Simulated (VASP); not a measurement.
Relaxed, unreconstructed slabs of LiBr (rock salt). Level of theory: PBE GGA, VASP's PBE PAW potentials (set 64) (plane waves; VASP).

Slab and bulk use different k-meshes, so the surface energy is good to a few per cent at best.

Question: Order the faces (100) [12 atoms], (110) [12 atoms] by surface energy, lowest first.

Answer: (100) [12 atoms] (0.10 J/m²), (110) [12 atoms] (0.23 J/m²)

Runs of the series that failed, ran out of time, didn't relax or are held back are left out, and each face is given by its thickest slab.

The cell is a thin slab with vacuum, built from LiBr (rock salt).
